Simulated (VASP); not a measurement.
Calculation: PBE GGA with D3 dispersion (Becke-Johnson damping), VASP's PBE PAW potentials (set 64) (plane waves; VASP).

VASP input:

**POSCAR**
```
TiTe2
1.0
  3.6927293827   0.0000000000   0.0000000000
 -1.8463646913   3.1979975013   0.0000000000
  0.0000000000   0.0000000000   6.3632364840
Ti Te
1 2
Direct
  0.0000000000   0.0000000000   1.0000000000
  0.6666670000   0.3333330000   0.2720712803
  0.3333330000   0.6666670000   0.7279287197
```

### INCAR
```
# general
SYSTEM  = TiTe2
PREC    = Accurate
ENCUT   = 400
LREAL   = .FALSE.   # projection in real space or not
LASPH   = .TRUE.
ICHARG  = 11

# electronic loop
EDIFF   = 1E-7   # SCF stop (eV)
NELM    = 100   # most electronic steps
ALGO    = Normal   # blocked Davidson
LMAXMIX = 4

# smearing
ISMEAR  = 0
SIGMA   = 0.05   # width (eV)

# functional
GGA     = PE
IVDW    = 12

# output
LWAVE   = .FALSE.
LCHARG  = .FALSE.
LORBIT  = 11
```

KPOINTS:
```
k-points along high-symmetry lines
10
Line-mode
Reciprocal
  0.000000   0.000000   0.000000 ! GAMMA
  0.500000   0.000000   0.000000 ! M

  0.500000   0.000000   0.000000 ! M
  0.333333   0.333333   0.000000 ! K

  0.333333   0.333333   0.000000 ! K
  0.000000   0.000000   0.000000 ! GAMMA

  0.000000   0.000000   0.000000 ! GAMMA
  0.000000   0.000000   0.500000 ! A

  0.000000   0.000000   0.500000 ! A
  0.500000   0.000000   0.500000 ! L

  0.500000   0.000000   0.500000 ! L
  0.333333   0.333333   0.500000 ! H

  0.333333   0.333333   0.500000 ! H
  0.000000   0.000000   0.500000 ! A

  0.500000   0.000000   0.500000 ! L
  0.500000   0.000000   0.000000 ! M

  0.333333   0.333333   0.500000 ! H
  0.333333   0.333333   0.000000 ! K
```

POTCAR, in this order: Ti_sv Te (PBE.64 set). Program: vasp_std. Read from the step before: CHGCAR.

What VASP printed:

OSZICAR:
```
       N       E                     dE             d eps       ncg     rms          rms(c)
DAV:   1     0.154208385284E+03    0.15421E+03   -0.98238E+03  2912   0.118E+03
DAV:   2    -0.317240556774E+01   -0.15738E+03   -0.15619E+03  3368   0.311E+02
DAV:   3    -0.151661946878E+02   -0.11994E+02   -0.11635E+02  4688   0.812E+01
DAV:   4    -0.154769335154E+02   -0.31074E+00   -0.31054E+00  3392   0.131E+01
DAV:   5    -0.154925965283E+02   -0.15663E-01   -0.15662E-01  4504   0.243E+00
DAV:   6    -0.154927315378E+02   -0.13501E-03   -0.13501E-03  3576   0.211E-01
DAV:   7    -0.154927350145E+02   -0.34767E-05   -0.34755E-05  4552   0.292E-02
DAV:   8    -0.154927350506E+02   -0.36044E-07   -0.36223E-07  3480   0.279E-03
   1 F= -.17068887E+02 E0= -.17067591E+02  d E =-.259189E-02
```

### OUTCAR
```
 val. band max:        7.9802236290   @ k =   0.4630   0.0741   0.0000

 cond. band min:       7.9850964197   @ k =   0.0556   0.0000   0.0000



 k-point     1 :       0.0000    0.0000    0.0000
  band No.  band energies     occupation
      1     -49.6980      2.00000
      2     -25.9688      2.00000
      3     -25.9688      2.00000
      4     -25.9404      2.00000
      5      -5.1282      2.00000
      6      -3.3991      2.00000
      7       2.0214      2.00000
      8       6.0597      2.00000
      9       6.0597      2.00000
     10       7.9031      1.97771
     11       8.1107      0.00034
     12       8.1107      0.00034
     13       8.4171      0.00000
     14       8.9618      0.00000
     15       8.9618      0.00000
     16      10.7607      0.00000

 k-point     2 :       0.0556    0.0000    0.0000
  band No.  band energies     occupation
      1     -49.6981      2.00000
      2     -25.9704      2.00000
      3     -25.9692      2.00000
      4     -25.9401      2.00000
      5      -5.0907      2.00000
      6      -3.3786      2.00000
      7       2.0663      2.00000
      8       5.9606      2.00000
      9       6.0643      2.00000
     10       7.8251      1.99999
     11       7.9851      0.97274
     12       8.0007      0.63542
     13       8.3786      0.00000
     14       8.8677      0.00000
     15       9.0042      0.00000
     16      10.6509      0.00000

 k-point     3 :       0.1111    0.0000    0.0000
  band No.  band energies     occupation
      1     -49.6979      2.00000
      2     -25.9751      2.00000
      3     -25.9702      2.00000
      4     -25.9389      2.00000
      5      -4.9792      2.00000
      6      -3.3190      2.00000
      7       2.2000      2.00000
      8       5.6904      2.00000
      9       6.0755      2.00000
     10       7.2647      2.00000
     11       7.7504      2.00000
     12       7.9208      1.92552
     13       8.1975      0.00000
     14       8.7751      0.00000
...
```

The density is held fixed in this step, so its total energy and stress have no physical meaning. The bands overlap, so TiTe2 is metallic here: the "val. band max" and "cond. band min" are only the levels on either side of the Fermi level, not the edges of a gap. That Fermi level and the occupations come from the k-points of the path alone, not from a full mesh. Unless said otherwise, spin-orbit coupling is left out, though it shifts the bands of the heavy elements here.

The structure comes from a measured TiTe2 entry (P-3m1) of the Crystallography Open Database, whose conditions weren't checked. It was relaxed first, which changed the volume by -6 %.
